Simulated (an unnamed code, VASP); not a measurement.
# Ta (generalised stacking fault on (110) of Ta) in two plane-wave programs, part 2 of 2

Wanted: the spread between two codes on one cell, functional and k mesh. The cell is taken from a series of runs on this material, whose earlier steps may have relaxed, scaled, displaced or heated it; both programs get it as it stands.

VASP 6.6.1 and the unnamed code.

So far. Step 2 (VASP: single point, PBE, pair 1): The run ends at a pressure of 0.77 GPa, with forces up to 0.51 eV/Å.

### Step 5. VASP: single point, PBE, pair 2

Level of this step: PBE; plane waves and PAW (Ta_pv) (VASP).

A single point takes one fixed geometry, so differences don't come from the geometry; what else differs is listed under the comparison.

File INCAR:

```
SYSTEM = Ta
PREC = Accurate
ENCUT = 500
EDIFF = 1E-06
NELM = 120
ISMEAR = -1
SIGMA = 0.1
LREAL = .FALSE.
ALGO = Normal
GGA = PE
NBANDS = 81
LASPH = .TRUE.
LORBIT = 11
LWAVE = .FALSE.
LCHARG = .FALSE.
ISIF = 2
GGA_COMPAT = .FALSE.
KPAR = 2
```

File POSCAR:

```
Ta
1.0
    2.8752000000      0.0000000000      0.0000000000
   -0.9584000000      2.7107700000      0.0000000000
    2.6356000000      0.0000000000     28.1711300000
Ta
12
Direct
    0.8370400000      0.0000000000      0.1777800000
    0.2608300000      0.5000000000      0.2609200000
    0.6844900000      0.0000000000      0.3441900000
    0.1081000000      0.5000000000      0.4275300000
    0.5317200000      0.0000000000      0.5108500000
    0.9553500000      0.5000000000      0.5941600000
    0.3789800000      0.0000000000      0.6774800000
    0.8026100000      0.5000000000      0.7607900000
    0.2262300000      0.0000000000      0.8441100000
    0.6498400000      0.5000000000      0.9274500000
    0.0735000000      0.0000000000      0.0107200000
    0.4972900000      0.5000000000      0.0938600000
```

File KPOINTS:

```
Automatic mesh
0
Gamma
10 10 1
0 0 0
```

The projector-augmented-wave data sets are Ta_pv (PBE family, release 64).

Launch:

```
mpirun -np 2 vasp_std
```

Numbers of over 12 decimals in the logs are rounded to 6 here.

Log:

```text
[... set-up lines as in an earlier step ...]
 entering main loop
       N       E                     dE             d eps       ncg     rms          rms(c)
DAV:   1     0.141332119752E+04    0.14133E+04   -0.70239E+04  8424   0.166E+03
DAV:   2    -0.688829393919E+02   -0.14822E+04   -0.14428E+04  8846   0.514E+02
DAV:   3    -0.145014167001E+03   -0.76131E+02   -0.71205E+02 10405   0.988E+01
DAV:   4    -0.147577945241E+03   -0.25638E+01   -0.24997E+01  9928   0.158E+01
[...]
DAV:  20    -0.141963968427E+03    0.50785E-05   -0.40857E-06  7040   0.111E-02    0.319E-02
DAV:  21    -0.141963952240E+03    0.16187E-04   -0.33266E-05  8392   0.255E-02    0.170E-02
DAV:  22    -0.141963952312E+03   -0.71987E-07   -0.22993E-06  6992   0.583E-03
   1 F= -.14196395E+03 E0= -.14170622E+03  d E =-.515455E+00
```

OUTCAR, selected parts (step 5):

```text
  Total        0.9385769      1.1582989      0.6194300     -0.3138415      0.0619345      0.5558179
  in kB        6.8488155      8.4521315      4.5199937     -2.2901076      0.4519374      4.0558151
  external PRESSURE =       6.6069802 kB  Pullay stress =       0.0000000 kB

 POSITION                                       TOTAL-FORCE (eV/Angst)
 -----------------------------------------------------------------------------------
      2.87521      0.00000      5.00826         0.342412      0.152905      0.003038
      0.95842      1.35539      7.35041        -0.048778     -0.053410      0.001188
      2.87519      0.00000      9.69622         0.003374      0.015788      0.001051
      0.95841      1.35539     12.04400         0.007741     -0.005043      0.000153
      2.87520      0.00000     14.39122        -0.002552     -0.001570      0.000659
      3.83359      1.35539     16.73816         0.002812      0.001572      0.000574
      2.87521      0.00000     19.08538        -0.002812     -0.001572     -0.000574
      3.83360      1.35539     21.43231         0.002552      0.001570     -0.000659
      2.87519      0.00000     23.77953        -0.007741      0.005043     -0.000153
      3.83361      1.35539     26.12731        -0.003374     -0.015788     -0.001051
      0.23958      0.00000      0.30199         0.048778      0.053410     -0.001188
      1.19799      1.35539      2.64414        -0.342412     -0.152905     -0.003038
 -----------------------------------------------------------------------------------
    total drift:                               -0.000000      0.000000      0.000043

  FREE ENERGIE OF THE ION-ELECTRON SYSTEM (eV)
  ---------------------------------------------------
  free  energy   TOTEN  =      -141.9639523119 eV

  energy  without entropy=     -141.4484970216  energy(sigma->0) =     -141.70622467

[... 1 part as in an earlier step ...]

[... 2 further parts left out ...]
[key lines of the parts left out:]
E-fermi :   5.3687
```

The run ends at a pressure of 0.66 GPa, with forces up to 0.38 eV/Å.

### Step 6. The unnamed code: single point, PBE, pair 2

The same cell, functional, mesh and smearing now go to the unnamed code, which takes its cutoff from its data sets.

The cell is taken from a series of runs on this material, whose earlier steps may have relaxed, scaled, displaced or heated it; both programs get it as it stands.

File input.yaml:

```yaml
crystal:
  lattice:
    - [2.8752, 0.0, 0.0]
    - [-0.9584, 2.71077, 0.0]
    - [2.6356, 0.0, 28.17113]
  atoms:
    - { symbol: Ta, position: [0.83704, 0.0, 0.17778] }
    - { symbol: Ta, position: [0.26083, 0.5, 0.26092] }
    - { symbol: Ta, position: [0.68449, 0.0, 0.34419] }
    - { symbol: Ta, position: [0.1081, 0.5, 0.42753] }
    - { symbol: Ta, position: [0.53172, 0.0, 0.51085] }
    - { symbol: Ta, position: [0.95535, 0.5, 0.59416] }
    - { symbol: Ta, position: [0.37898, 0.0, 0.67748] }
    - { symbol: Ta, position: [0.80261, 0.5, 0.76079] }
    - { symbol: Ta, position: [0.22623, 0.0, 0.84411] }
    - { symbol: Ta, position: [0.64984, 0.5, 0.92745] }
    - { symbol: Ta, position: [0.0735, 0.0, 0.01072] }
    - { symbol: Ta, position: [0.49729, 0.5, 0.09386] }
kpoints:
  mp_grid: { grid: [10, 10, 1] }
hamiltonian:
  xc: pbe
scf:
  occupations: { method: fermi_dirac, width: 0.1 }
output:
  forces: true
  stress: true
  populations: true
  dos:
    method: { smearing: { sigma: 0.08 } }
    de: 0.1
    projected: { site_lists: { Ta: [Ta] } }
  eigenvalues: true
  write_density: true
  write_potential: true
  volumetric_format: npy
```

Launch:

```
dft run input.yaml --threads 6 --pin off --max-ram 102400MiB --backend cuda --events-out ev --progress --plain --runs-dir out
```

Log:

```text
[...]
GPU FFT provider: cuFFT
GPU libraries: cuBLAS 13.8.2, cuFFT 12.4.0, cuSOLVER 12.3.4
Crystal: 12 atoms, lattice volume = 219.566 Å³
Basis set: ecut = 420 eV, 4301 PW (Γ), exchange–correlation on 40×40×384 points (8 copies of the dense FFT grid, shifted against one another)
Bands: 94, of which v1, the nominal top of the filled ones, is band 78 counted from 1 (77 counted from 0)
[...]
--- Löwdin populations: 12 sites ---
  site symbol       q [e]
     0     Ta     12.9078
     1     Ta     12.9064
     2     Ta     12.9072
     3     Ta     12.9068
     4     Ta     12.9069
     5     Ta     12.9069
     6     Ta     12.9069
     7     Ta     12.9069
     8     Ta     12.9068
     9     Ta     12.9072
    10     Ta     12.9064
    11     Ta     12.9078
  spilling = 0.007155 (of n_electrons = 156.000000)
[key lines of the parts left out:]
SCF converged after 6 iterations
Free energy (F): -119187.221772 eV
Fermi energy:    18.319483 eV
P = ⅓ Tr σ = 0.5664 GPa (5.664 kbar)
```

Wall time 5.5 s (1 × NVIDIA H100 80GB HBM3 with 6 threads of AMD EPYC 7R13 (Zen 3), shared host); peak memory 1 GiB.

### Step 7. Comparison

What differs besides the data sets and the points named for the pairs above, as far as they apply: the data sets hold 156 valence electrons in the unnamed code (on its default PAW (the set named soft_2) files) and 132 in VASP. Total energies have different zeros and are not compared.

Compared:

```tsv
quantity	unnamed code	VASP	difference
pressure (GPa)	0.57	0.66	-0.09
```

Forces on 9 of the 12 atoms, those with the largest forces and the largest differences (eV/Å; atoms numbered as in POSCAR):

```tsv
atom	unnamed code x, y, z	VASP x, y, z
Ta1	0.343, 0.153, 0.002	0.342, 0.153, 0.003
Ta2	-0.049, -0.054, 0.000	-0.049, -0.053, 0.001
Ta3	0.003, 0.016, 0.001	0.003, 0.016, 0.001
Ta5	-0.003, -0.002, -0.001	-0.003, -0.002, 0.001
Ta8	0.003, 0.002, 0.001	0.003, 0.002, -0.001
Ta9	-0.008, 0.005, 0.000	-0.008, 0.005, 0.000
Ta10	-0.003, -0.016, -0.001	-0.003, -0.016, -0.001
Ta11	0.049, 0.054, 0.000	0.049, 0.053, -0.001
Ta12	-0.343, -0.153, -0.002	-0.342, -0.153, -0.003
```

The forces differ by 0.6 meV/Å r.m.s., which is 0.6 % of the r.m.s. force of 0.090 eV/Å (both taken over all components).

### Step 8. VASP: single point, PBE, pair 3

With cell and atoms fixed, the geometry can't cause a difference; cores, projectors, grids and the points listed under the comparison can.

INCAR: that of step 5 with these lines changed.

```diff
@@ -2,3 +2,3 @@
 PREC = Accurate
-ENCUT = 500
+ENCUT = 400
 EDIFF = 1E-06
```

File POSCAR:

```
Ta
1.0
    2.8752000000      0.0000000000      0.0000000000
   -0.9584000000      2.7107700000      0.0000000000
    1.6772000000      0.0000000000     28.1711300000
Ta
12
Direct
    0.8950600000      0.0000000000      0.1799000000
    0.3466200000      0.5000000000      0.2629400000
    0.7985400000      0.0000000000      0.3453400000
    0.2500700000      0.5000000000      0.4284500000
    0.7016900000      0.0000000000      0.5113900000
    0.1533100000      0.5000000000      0.5943300000
    0.6049000000      0.0000000000      0.6773100000
    0.0565200000      0.5000000000      0.7602500000
    0.5081400000      0.0000000000      0.8431900000
    0.9596700000      0.5000000000      0.9263000000
    0.4115900000      0.0000000000      0.0087000000
    0.8631500000      0.5000000000      0.0917400000
```

File KPOINTS:

```
Automatic mesh
0
Gamma
14 14 1
0 0 0
```

Launch:

```
mpirun -np 2 vasp_std
```

Log:

```text
[... set-up lines as in an earlier step ...]
 entering main loop
       N       E                     dE             d eps       ncg     rms          rms(c)
DAV:   1     0.129574755702E+04    0.12957E+04   -0.63036E+04 16224   0.142E+03
DAV:   2    -0.761368514899E+02   -0.13719E+04   -0.13326E+04 17298   0.468E+02
DAV:   3    -0.145137562194E+03   -0.69001E+02   -0.65147E+02 20210   0.913E+01
DAV:   4    -0.147292957819E+03   -0.21554E+01   -0.21049E+01 19272   0.141E+01
[...]
DAV:  25    -0.141679787623E+03    0.36552E-05   -0.13916E-05 16216   0.173E-02    0.125E-02
DAV:  26    -0.141679785854E+03    0.17690E-05   -0.69490E-06 15184   0.113E-02    0.388E-03
DAV:  27    -0.141679785678E+03    0.17643E-06   -0.14878E-06 11360   0.701E-03
   1 F= -.14167979E+03 E0= -.14143341E+03  d E =-.492759E+00
```

From OUTCAR (step 8):

```text
  Total        0.2382671      0.8320329      2.1721754     -0.9429343     -0.0235162      0.2130911
  in kB        1.7386397      6.0713613     15.8504089     -6.8806113     -0.1715980      1.5549303
  external PRESSURE =       7.8868033 kB  Pullay stress =       0.0000000 kB

 POSITION                                       TOTAL-FORCE (eV/Angst)
 -----------------------------------------------------------------------------------
      2.87520      0.00000      5.06799         0.145082      0.127069     -0.007461
      0.95840      1.35539      7.40732        -0.022573     -0.056137     -0.006482
      2.87517      0.00000      9.72862        -0.002169      0.012684     -0.003874
      0.95840      1.35539     12.06992         0.004876     -0.004075      0.002671
      2.87520      0.00000     14.40643        -0.002087     -0.000893      0.000659
      0.95841      1.35539     16.74295         0.002780      0.005586      0.006134
      2.87519      0.00000     19.08059        -0.002780     -0.005586     -0.006134
      0.95840      1.35539     21.41710         0.002087      0.000893     -0.000659
      2.87520      0.00000     23.75362        -0.004876      0.004075     -0.002671
      3.83363      1.35539     26.09492         0.002169     -0.012684      0.003874
      1.19800      0.00000      0.24509         0.022573      0.056137      0.006482
      2.15640      1.35539      2.58442        -0.145082     -0.127069      0.007461
 -----------------------------------------------------------------------------------
    total drift:                               -0.000004     -0.000021      0.000017

  FREE ENERGIE OF THE ION-ELECTRON SYSTEM (eV)
  ---------------------------------------------------
  free  energy   TOTEN  =      -141.6797856776 eV

  energy  without entropy=     -141.1870268195  energy(sigma->0) =     -141.43340625

[... 3 further parts left out ...]
[key lines of the parts left out:]
E-fermi :   5.4035
```

The run ends at a pressure of 0.79 GPa, with forces up to 0.19 eV/Å.

### Step 9. The unnamed code: single point, PBE, pair 3

The same cell, functional, mesh and smearing now go to the unnamed code, which takes its cutoff from its data sets.

The cell is taken from a series of runs on this material, whose earlier steps may have relaxed, scaled, displaced or heated it; both programs get it as it stands.

File input.yaml:

```yaml
crystal:
  lattice:
    - [2.8752, 0.0, 0.0]
    - [-0.9584, 2.71077, 0.0]
    - [1.6772, 0.0, 28.17113]
  atoms:
    - { symbol: Ta, position: [0.89506, 0.0, 0.1799] }
    - { symbol: Ta, position: [0.34662, 0.5, 0.26294] }
    - { symbol: Ta, position: [0.79854, 0.0, 0.34534] }
    - { symbol: Ta, position: [0.25007, 0.5, 0.42845] }
    - { symbol: Ta, position: [0.70169, 0.0, 0.51139] }
    - { symbol: Ta, position: [0.15331, 0.5, 0.59433] }
    - { symbol: Ta, position: [0.6049, 0.0, 0.67731] }
    - { symbol: Ta, position: [0.05652, 0.5, 0.76025] }
    - { symbol: Ta, position: [0.50814, 0.0, 0.84319] }
    - { symbol: Ta, position: [0.95967, 0.5, 0.9263] }
    - { symbol: Ta, position: [0.41159, 0.0, 0.0087] }
    - { symbol: Ta, position: [0.86315, 0.5, 0.09174] }
kpoints:
  mp_grid: { grid: [14, 14, 1] }
hamiltonian:
  xc: pbe
scf:
  occupations: { method: fermi_dirac, width: 0.1 }
output:
  forces: true
```

Launch:

```
dft run input.yaml --threads 6 --pin off --max-ram 102400MiB --backend cuda --events-out ev --progress --plain --runs-dir out
```

Log:

```text
[...]
GPU FFT provider: cuFFT
GPU libraries: cuBLAS 13.8.2, cuFFT 12.4.0, cuSOLVER 12.3.4
Crystal: 12 atoms, lattice volume = 219.566 Å³
Basis set: ecut = 420 eV, 4309 PW (Γ), exchange–correlation on 40×40×384 points (8 copies of the dense FFT grid, shifted against one another)
Bands: 94, of which v1, the nominal top of the filled ones, is band 78 counted from 1 (77 counted from 0)
Symmetry: 2 space group operations
[...]
atom   5  Ta    -0.00229552    -0.00093663     0.00087951
  atom   6  Ta     0.00277236     0.00558103     0.00618457
  atom   7  Ta    -0.00277236    -0.00558103    -0.00618457
  atom   8  Ta     0.00229552     0.00093663    -0.00087951
  atom   9  Ta    -0.00475458     0.00410400    -0.00260023
  atom  10  Ta     0.00227460    -0.01263784     0.00384350
  atom  11  Ta     0.02286889     0.05645977     0.00566481
  atom  12  Ta    -0.14612394    -0.12668713     0.00567180
  max |Σ_I F_I| component: 1.73e-18 eV/Å
[key lines of the parts left out:]
SCF converged after 7 iterations
Free energy (F): -119186.939072 eV
Fermi energy:    18.354480 eV
```

Run time: 7.9 s. Hardware: 1 × NVIDIA H100 80GB HBM3 with 6 threads of AMD EPYC 7R13 (Zen 3), shared host; peak memory 1.1 GiB.

### Step 10. Side by side

What differs besides the data sets and the points named for the pairs above, as far as they apply: the data sets hold 156 valence electrons in the unnamed code (on its default PAW (the set named soft_2) files) and 132 in VASP; the cutoff is 420 eV in the unnamed code and 400 eV in VASP. Total energies have different zeros and are not compared.

Forces on 7 of the 12 atoms, those with the largest forces and the largest differences (eV/Å; atoms numbered as in POSCAR):

```tsv
atom	unnamed code x, y, z	VASP x, y, z
Ta1	0.146, 0.127, -0.006	0.145, 0.127, -0.007
Ta2	-0.023, -0.056, -0.006	-0.023, -0.056, -0.006
Ta3	-0.002, 0.013, -0.004	-0.002, 0.013, -0.004
Ta7	-0.003, -0.006, -0.006	-0.003, -0.006, -0.006
Ta10	0.002, -0.013, 0.004	0.002, -0.013, 0.004
Ta11	0.023, 0.056, 0.006	0.023, 0.056, 0.006
Ta12	-0.146, -0.127, 0.006	-0.145, -0.127, 0.007
```

The forces differ by 0.6 meV/Å r.m.s., which is 1.1 % of the r.m.s. force of 0.048 eV/Å (both taken over all components).

### Step 11. Outcome

- r.m.s. force difference (single point, PBE, pair 1): 0.47 meV/Å
- r.m.s. force difference (single point, PBE, pair 2): 0.58 meV/Å
- r.m.s. force difference (single point, PBE, pair 3): 0.55 meV/Å

In words: The r.m.s. force difference is 0.58 meV/Å (single point, PBE, pair 2), within the 12 meV/Å picked in this series as the mark of a large difference. The data sets hold unlike numbers of valence electrons (156 in the unnamed code and 132 in VASP), so part of the differences may come from the potentials. How closely two codes agree says nothing of how well the functional describes the real material.

[Lines on the potential files, build, host, timing and source positions are cut from VASP's logs without a mark.]

[Logs are printed without paths, hosts, clocks, repeated set-up lines and the standing remarks that a program may print on its own settings, such as how far it seeks lower states.]

[Hosts, paths, dates, database ids (printed as entryN), source tags and the programs' standing remarks are cut or masked in the printed files.]

[VASP runs that did not converge can be left out without a line of their own.]
